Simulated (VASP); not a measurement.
# Na16I15 (a cell with a defect) in VASP: single point with PBE

Aim: the single point of Na16I15 (a cell with a defect) with PBE.

Everything below comes from runs of VASP 6.6.1. Logs are shortened: lines on timing, memory, paths and dates and some standing lists are left out, and cuts for length are marked.

**1. The cell of the first run**

The cell holds a defect, 31 atoms: a = 11.211 Å, b = 11.211 Å, c = 11.211 Å, α = 109.47°, β = 109.47°, γ = 109.47°.

**2. Single point, PBE**

The input, INCAR:

```
SYSTEM = Na16I15
PREC = Accurate ; ENCUT = 520
EDIFF = 1E-6 ; ISMEAR = 0
SIGMA = 0.01 ; LREAL = Auto
LASPH = .TRUE. ; NELM = 80
ALGO = Normal ; ISIF = 2
LWAVE = .FALSE. ; LCHARG = .FALSE.
GGA = PE ; NBANDS = 130
NELECT = 216.0 ; LUSENCCL = .FALSE.
```

The input, KPOINTS:

```
Automatic mesh
0
G
  2 2 2
  0 0 0
```

The input, POSCAR:

```
Na16I15
1.0
   -6.4728000000      6.4728000000      6.4728000000
    6.4728000000     -6.4728000000      6.4728000000
    6.4728000000      6.4728000000     -6.4728000000
Na I
16 15
Direct
    0.0000000000      0.0000000000      0.0000000000
    0.2346042299      0.2346042299      0.5000000000
    0.5000000000      0.5000000000      0.0000000000
    0.7653957701      0.7653957701      0.5000000000
    0.2346042299      0.5000000000      0.2346042299
    0.5000000000      0.7653957701      0.7653957701
    0.7500000000      0.0000000000      0.2500000000
    0.0000000000      0.2500000000      0.7500000000
    0.5000000000      0.0000000000      0.5000000000
    0.7500000000      0.2500000000      0.0000000000
    0.0000000000      0.5000000000      0.5000000000
    0.2500000000      0.7500000000      0.0000000000
    0.7653957701      0.5000000000      0.7653957701
    0.0000000000      0.7500000000      0.2500000000
    0.2500000000      0.0000000000      0.7500000000
    0.5000000000      0.2346042299      0.2346042299
    0.7460472100      0.7460472100     -0.0079055801
    0.0000000000      0.0000000000      0.5000000000
    0.2539527900      0.2539527900      0.0079055801
    0.7460472100     -0.0079055801      0.7460472100
    0.0079055801      0.2539527900      0.2539527900
    0.2539527900      0.5000000000      0.7460472100
    0.5000000000      0.7460472100      0.2539527900
    0.0000000000      0.5000000000      0.0000000000
    0.2539527900      0.7460472100      0.5000000000
    0.5000000000      0.0000000000      0.0000000000
    0.7460472100      0.2539527900      0.5000000000
    0.2539527900      0.0079055801      0.2539527900
    0.5000000000      0.2539527900      0.7460472100
    0.7460472100      0.5000000000      0.2539527900
   -0.0079055801      0.7460472100      0.7460472100
```

Potentials or basis: VASP PAW PBE potentials, release 64 (Na_pv, I).

Started as:

```console
> cat potpaw_PBE.64/Na_pv/POTCAR potpaw_PBE.64/I/POTCAR > POTCAR
> mpirun -np 1 vasp_std > vasp.out
```

OUTCAR:

```text
SYSTEM = Na16I15
   PREC = Accurate
   ENCUT = 520
   EDIFF = 1E-6
   ISMEAR = 0
   LREAL = Auto
   LASPH = .TRUE.
   NELM = 80
   ISIF = 2
   GGA = PE
   NELECT = 216.0

 ion  position               nearest neighbor table
   1  0.000  0.000  0.000-
   2  0.235  0.235  0.500-  18 3.04
   3  0.500  0.500  0.000-
   4  0.765  0.765  0.500-  18 3.04
   5  0.235  0.500  0.235-  24 3.04
   6  0.500  0.765  0.765-  26 3.04
   7  0.750  0.000  0.250-
   8  0.000  0.250  0.750-
   9  0.500  0.000  0.500-
  10  0.750  0.250  0.000-
  11  0.000  0.500  0.500-
  12  0.250  0.750  0.000-
  13  0.765  0.500  0.765-  24 3.04
  14  0.000  0.750  0.250-
  15  0.250  0.000  0.750-
  16  0.500  0.235  0.235-  26 3.04
  17  0.746  0.746  0.992-
  18  0.000  0.000  0.500-   2 3.04   4 3.04
  19  0.254  0.254  0.008-
  20  0.746  0.992  0.746-
  21  0.008  0.254  0.254-
  22  0.254  0.500  0.746-
  23  0.500  0.746  0.254-
  24  0.000  0.500  0.000-   5 3.04  13 3.04
  25  0.254  0.746  0.500-
  26  0.500  0.000  0.000-   6 3.04  16 3.04
  27  0.746  0.254  0.500-
  28  0.254  0.008  0.254-
  29  0.500  0.254  0.746-
  30  0.746  0.500  0.254-
  31  0.992  0.746  0.746-

  LATTYP: Found a body centered cubic cell.
 ALAT       =    12.9456000000

  Lattice vectors:

 A1 = (  -6.4728000000,   6.4728000000,   6.4728000000)
 A2 = (   6.4728000000,  -6.4728000000,   6.4728000000)
 A3 = (   6.4728000000,   6.4728000000,  -6.4728000000)

Analysis of symmetry for initial positions (statically):
=====================================================================
 Subroutine PRICEL returns:
 Original cell was already a primitive cell.

 Routine SETGRP: Setting up the symmetry group for a
 body centered cubic supercell.

 Subroutine GETGRP returns: Found 48 space group operations
 (whereof 12 operations were pure point group operations)
 out of a pool of 48 trial point group operations.

The static configuration has the point symmetry D_3d.
 The point group associated with its full space group is O_h .

Analysis of symmetry for dynamics (positions and initial velocities):
=====================================================================
 Subroutine PRICEL returns:
 Original cell was already a primitive cell.

 Routine SETGRP: Setting up the symmetry group for a
 body centered cubic supercell.

 Subroutine GETGRP returns: Found 48 space group operations
 (whereof 12 operations were pure point group operations)
 out of a pool of 48 trial point group operations.

The dynamic configuration has the point symmetry D_3d.
 The point group associated with its full space group is O_h .

 Subroutine INISYM returns: Found 48 space group operations
 (whereof 12 operations are pure point group operations),
 and found     1 'primitive' translations

----------------------------------------------------------------------------------------

                                     Primitive cell

  volume of cell :    1084.7672

  direct lattice vectors                    reciprocal lattice vectors
    -6.472800000  6.472800000  6.472800000     0.000000000  0.077246323  0.077246323
     6.472800000 -6.472800000  6.472800000     0.077246323  0.000000000  0.077246323
     6.472800000  6.472800000 -6.472800000     0.077246323  0.077246323  0.000000000

  length of vectors
    11.211218467 11.211218467 11.211218467     0.109242798  0.109242798  0.109242798

  position of ions in fractional coordinates (direct lattice)
     0.000000000  0.000000000  0.000000000
     0.234604230  0.234604230  0.500000000
     0.500000000  0.500000000  0.000000000
     0.765395770  0.765395770  0.500000000
     0.234604230  0.500000000  0.234604230
     0.500000000  0.765395770  0.765395770
[... 23 lines left out ...]
     0.746047210  0.500000000  0.253952790
     0.992094420  0.746047210  0.746047210

  ion indices of the primitive-cell ions
   primitive index   ion index
                 1           1
                 2           2
                 3           3
                 4           4
                 5           5
                 6           6
[... 23 lines left out ...]
                30          30
                31          31

----------------------------------------------------------------------------------------

 KPOINTS: Automatic mesh

Automatic generation of k-mesh.
 Grid dimensions read from file:
 generate k-points for:    2    2    2

 Generating k-lattice:

  Cartesian coordinates                     Fractional coordinates (reciprocal lattice)
     0.000000000  0.038623162  0.038623162     0.500000000  0.000000000  0.000000000
     0.038623162  0.000000000  0.038623162     0.000000000  0.500000000  0.000000000
     0.038623162  0.038623162  0.000000000     0.000000000  0.000000000  0.500000000

  Length of vectors
     0.054621399  0.054621399  0.054621399

  Shift w.r.t. Gamma in fractional coordinates (k-lattice)
     0.000000000  0.000000000  0.000000000

 Subroutine IBZKPT returns following result:
 ===========================================

 Found      3 irreducible k-points:

 Following reciprocal coordinates:
            Coordinates               Weight
  0.000000  0.000000  0.000000      1.000000
  0.500000  0.000000  0.000000      6.000000
  0.500000  0.500000  0.500000      1.000000
   k-points           NKPTS =      3   k-points in BZ     NKDIM =      3   number of bands    NBANDS=    130
   number of dos      NEDOS =    301   number of ions     NIONS =     31
   total plane-waves  NPLWV = 592704
   dimension x,y,z NGX =    84 NGY =   84 NGZ =   84
   dimension x,y,z NGXF=   168 NGYF=  168 NGZF=  168
   ions per type =              16  15
   NGX,Y,Z   is equivalent  to a cutoff of  12.46, 12.46, 12.46 a.u.
   NGXF,Y,Z  is equivalent  to a cutoff of  24.91, 24.91, 24.91 a.u.
 SYSTEM =  Na16I15
   PREC   = accura    normal or accurate (medium, high low for compatibility)
   ISTART =      0    job   : 0-new  1-cont  2-samecut
   ICHARG =      2    charge: 1-file 2-atom 10-const
   ISPIN  =      1    spin polarized calculation?
   LNONCOLLINEAR =      F non collinear calculations
   LSORBIT =      F    spin-orbit coupling
   LASPH  =      T    aspherical Exc in radial PAW
   ENCUT  =  520.0 eV  38.22 Ry    6.18 a.u.  20.85 20.85 20.85*2*pi/ulx,y,z
   NELM   =     80;   NELMIN=  2; NELMDL= -5     # of ELM steps
   EDIFF  = 0.1E-05   stopping-criterion for ELM
   LREAL  =      T    real-space projection
   EDIFFG = 0.1E-04   stopping-criterion for IOM
   NSW    =      0    number of steps for IOM
   IBRION =     -1    ionic relax: 0-MD 1-quasi-New 2-CG
   NFREE  =      0    steps in history (QN), initial steepest desc. (CG)
   ISIF   =      2    stress and relaxation
   ISYM   =      2    0-nonsym 1-usesym 2-fastsym
   POTIM  = 0.5000    time-step for ionic-motion
   TEBEG  =    0.0;   TEEND  =   0.0 temperature during run
   PSTRESS=    0.0 pullay stress
   NELECT =     216.0000    total number of electrons
   NUPDOWN=      -1.0000    fix difference up-down
   EMIN   =  10.00;   EMAX   =-10.00  energy-range for DOS
   EFERMI =   0.00;   METHOD = LEGACY
   ISMEAR =     0;   SIGMA  =   0.01  broadening in eV -4-tet -1-fermi 0-gaus
   EFERMI_NEDOS =   21; number of points for ismear=-14 and -15
   IALGO  =     38    algorithm
   IMIX   =      4    mixing-type and parameters
     AMIX     =   0.40;   BMIX     =  1.00
     AMIX_MAG =   1.60;   BMIX_MAG =  1.00
  volume/ion in A,a.u.               =      34.99       236.14
  Fermi-wavevector in a.u.,A,eV,Ry     =   0.955977  1.806534 12.434244  0.913891
  Thomas-Fermi vector in A             =   2.084863
   LORBIT       =      0    0 simple, 1 ext, 2 COOP (PROOUT), +10 PAW based schemes
   GGA     = PE    functional components
   LHFCALC =     F    Hartree Fock is set to
   AEXX    =    0.0000 exact exchange contribution
   IVDW    =     0    specifies the selected vdW correction
   LEPSILON=     F    determine dielectric tensor
   LRPA    =     F    only Hartree local field effects (RPA)
 non-spin polarized calculation
 Gauss-broadening in eV      SIGMA  =   0.01
  energy-cutoff  :      520.00
  volume of cell :     1084.77
 maximum number of plane-waves:     29198
 NGX is ok and might be reduce to    84
   NGX = 41   NGY = 41   NGZ = 41

 number of electron     215.9999994 magnetization

 Free energy of the ion-electron system (eV)
  ---------------------------------------------------
  ext. energy  EPLUGINS =         0.00000000
  ---------------------------------------------------
  free energy    TOTEN  =       -85.20090979 eV

  energy without entropy =      -85.20090979  energy(sigma->0) =      -85.20090979

 E-fermi :   0.6319     XC(G=0):  -7.4335

 val. band max:        0.5104157839   @ k =   0.0000   0.0000   0.0000
 cond. band min:       3.9019209581   @ k =   0.0000   0.0000   0.0000
 fundamental gap:      3.3915051741
 Fermi energy:         0.6318621828

 k-point     1 :       0.0000    0.0000    0.0000
  band No.  band energies     occupation
      1     -21.9762      2.00000
      2     -21.9756      2.00000
      3     -21.9756      2.00000
      4     -21.9755      2.00000
      5     -21.9755      2.00000
      6     -21.9755      2.00000
[... 112 lines left out ...]
    119       6.1937      0.00000
    120       6.8036      0.00000

 k-point     2 :       0.5000    0.0000    0.0000
  band No.  band energies     occupation
      1     -21.9761      2.00000
      2     -21.9758      2.00000
      3     -21.9758      2.00000
      4     -21.9755      2.00000
      5     -21.9754      2.00000
      6     -21.9753      2.00000
[... 112 lines left out ...]
    119       6.0944      0.00000
    120       6.1314      0.00000

 k-point     3 :       0.5000    0.5000    0.5000
  band No.  band energies     occupation
      1     -21.9763      2.00000
      2     -21.9755      2.00000
      3     -21.9755      2.00000
      4     -21.9755      2.00000
      5     -21.9755      2.00000
      6     -21.9755      2.00000
[... 112 lines left out ...]
    119       6.2677      0.00000
    120       6.2677      0.00000
 [bands above 120 left out]

------------------------ aborting loop because EDIFF is reached ----------------------------------------

  FORCE on cell =-STRESS in cart. coord.  units (eV):
  Direction    XX          YY          ZZ          XY          YZ          ZX
  --------------------------------------------------------------------------------------
  -------------------------------------------------------------------------------------
  Total       -3.2036475     -3.2036475     -3.2036475     -0.0000000     -0.0000000      0.0000000
  in kB       -4.7317169     -4.7317169     -4.7317169     -0.0000000     -0.0000000      0.0000000
  external PRESSURE =      -4.7317169 kB  Pullay stress =       0.0000000 kB

 VOLUME and BASIS-vectors are now :
 -----------------------------------------------------------------------------
  energy-cutoff  :      520.00
  volume of cell :     1084.77
      direct lattice vectors                 reciprocal lattice vectors
    -6.472800000  6.472800000  6.472800000     0.000000000  0.077246323  0.077246323
     6.472800000 -6.472800000  6.472800000     0.077246323  0.000000000  0.077246323
     6.472800000  6.472800000 -6.472800000     0.077246323  0.077246323  0.000000000

 POSITION                                       TOTAL-FORCE (eV/Angst)
 -----------------------------------------------------------------------------------
      0.00000      0.00000      0.00000        -0.000000     -0.000000     -0.000000
      3.23640      3.23640     -0.19931        -0.000000     -0.000000      0.008357
      0.00000      0.00000      6.47280        -0.000000     -0.000000     -0.000000
      3.23640      3.23640      6.67211        -0.000000     -0.000000     -0.008357
      3.23640     -0.19931      3.23640        -0.000000      0.008357     -0.000000
      6.67211      3.23640      3.23640        -0.008357     -0.000000     -0.000000
[... 23 lines left out ...]
      0.05117      3.23640      6.42163        -0.000360     -0.000000      0.000360
      3.23640      6.42163      6.42163        -0.000000      0.000360      0.000360
 -----------------------------------------------------------------------------------
    total drift:                               -0.000004      0.000001     -0.000001

  FREE ENERGIE OF THE ION-ELECTRON SYSTEM (eV)
  ---------------------------------------------------
  free  energy   TOTEN  =       -85.2009097934 eV

  energy  without entropy=      -85.2009097934  energy(sigma->0) =      -85.20090979
```

It took 89 s on 1 × NVIDIA H100 80GB with 1 thread of AMD EPYC 7R13 (Zen 3), shared host; peak memory 1.8 GiB.

What came out:

```yaml
Free_energy: -85.2009 eV
Largest_force: 0.008 eV/Å
```

Forces in eV/Å, atoms in the order of the input:
```
Na   0.000  0.000  0.000
Na   0.000  0.000  0.008
Na   0.000  0.000  0.000
Na   0.000  0.000 -0.008
Na   0.000  0.008  0.000
Na  -0.008  0.000  0.000
Na   0.000  0.000  0.000
Na   0.000  0.000  0.000
Na   0.000  0.000  0.000
Na   0.000  0.000  0.000
Na   0.000  0.000  0.000
Na   0.000  0.000  0.000
Na   0.000 -0.008  0.000
Na   0.000  0.000  0.000
Na   0.000  0.000  0.000
Na   0.008  0.000  0.000
I    0.000  0.000  0.000
I    0.000  0.000  0.000
I    0.000  0.000  0.000
I    0.000  0.000  0.000
I    0.000  0.000  0.000
I    0.000  0.000  0.000
I    0.000  0.000  0.000
I    0.000  0.000  0.000
I    0.000  0.000  0.000
I    0.000  0.000  0.000
I    0.000  0.000  0.000
I    0.000  0.000  0.000
I    0.000  0.000  0.000
I    0.000  0.000  0.000
I    0.000  0.000  0.000
```

Caveat: the cell carries a net charge on a neutralising background, which shifts energy and pressure; the cell is charged against a uniform background, so pressure and absolute levels hang on convention; spin-orbit coupling is left out, which moves the levels of the heavy elements.
